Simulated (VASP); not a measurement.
Data:

Fe3Ga is modelled in the cubic space group Pm-3m (No. 221), the Cu3Au type structure, Pearson symbol cP4. Conventional cell: a = 3.636 Å, b = 3.636 Å, c = 3.636 Å, α = 90.00°, β = 90.00°, γ = 90.00°. Ga on 1a sees 12 Fe at 2.571 Å (cuboctahedral). Fe on 3c is coordinated by 8 Fe at 2.571 Å and 4 Ga at 2.571 Å (cuboctahedral). (Neighbours: up to the widest gap in distance over summed covalent radii, below 1.35, at either atom.)

Calculation: r2SCAN meta-GGA, VASP's PBE PAW potentials (set 64) (plane waves; VASP). Run with 480 eV cut-off, 8×8×8 Γ-centred mesh, first-order Methfessel-Paxton smearing of 0.10 eV, potentials Ga_d Fe.

The run has a spin-polarised start.

The cell above is not relaxed at this level: it is under a pressure of 0.65 GPa, so volume changes from it are slightly smaller than from zero pressure. Other phases were not tried.

Problem. The cell is relaxed at 10 GPa. What happens?

Solution. The volume per atom goes from 12.02 to 11.47 Å³ (-4.5 %), and the cell becomes a = b = c = 3.580 Å, α = β = γ = 90.00°, space group Pm-3m.

Problem. The cell is relaxed at 20 GPa. What happens?

Solution. The volume per atom goes from 12.02 to 11.02 Å³ (-8.3 %), and the cell becomes a = b = c = 3.5324 Å, α = β = γ = 90.00°, space group Pm-3m.

The structure comes from a computed database's GaFe3 entry (Pm-3m); how it stands against other phases isn't given here.
